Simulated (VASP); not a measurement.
Crystal: WAu.

```
W Au
1.0
     3.87467    0.00000    0.00000
    -1.93734    3.35556    0.00000
     0.00000    0.00000    5.68075
W Au
2 2
Direct
  0.66667 0.33333 0.25000
  0.33333 0.66667 0.75000
  0.00000 0.00000 0.00000
  0.00000 0.00000 0.50000
```

The cell was built by a generator and needn't be a form met in nature.

| Quantity | Value |
| --- | --- |
| Program | VASP 6.6.1 |
| Task | relaxation of cell and atoms |
| Functional | PBE |
| Potentials or basis | VASP PAW PBE potentials, release 64 (W_sv, Au) |
| Cutoff | 600 eV |
| k mesh | 8 × 8 × 5 |
| Occupations | methfessel-paxton, width 0.1 eV |
| Spin | no spin polarisation |

At the start: pressure 12.3 GPa; volume 18.46 Å³/atom.

**Question.** How do energy, volume and symmetry change on relaxing?

**Answer.** Over 10 steps the energy falls by 40.4 meV/atom and the volume is 19.57 Å³/atom (+6.0 %); space group P6_3/mmc (No. 194, to 0.05 Å).

The path:
| step | energy change (eV) | largest force (eV/Å) | pressure (GPa) | volume (Å³) |
| --- | --- | --- | --- | --- |
| 1 | 0.0000 | 0.0000 | 12.35 | 73.86 |
| 2 | 0.6089 | 0.0000 | -18.04 | 90.14 |
| 3 | -0.1613 | 0.0000 | -0.56 | 78.54 |
| 4 | -0.1618 | 0.0000 | -0.05 | 78.32 |
| 5 | -0.1617 | 0.0000 | 0.17 | 78.23 |
| 6 | -0.1617 | 0.0000 | 0.16 | 78.23 |
| 7 | -0.1617 | 0.0000 | 0.14 | 78.24 |
| 8 | -0.1617 | 0.0000 | 0.13 | 78.25 |
| 9 | -0.1618 | 0.0000 | 0.10 | 78.26 |
| 10 | -0.1618 | 0.0000 | 0.04 | 78.29 |

Final structure:
```
W Au
1.0
     3.95145    0.00000    0.00000
    -1.97573    3.42206    0.00000
     0.00000    0.00000    5.78993
W Au
2 2
Direct
  0.66667 0.33333 0.25000
  0.33333 0.66667 0.75000
  0.00000 0.00000 0.00000
  0.00000 0.00000 0.50000
```

The PBE cell relaxation behind this (4 atoms in its input) needed 5.4 min (wall time) on one MPI rank of Intel Xeon Platinum 8259CL (Skylake/Cascade Lake). Command: `mpirun -np 1 vasp_std > vasp.out`. The host was shared with other jobs, which can slow a run.
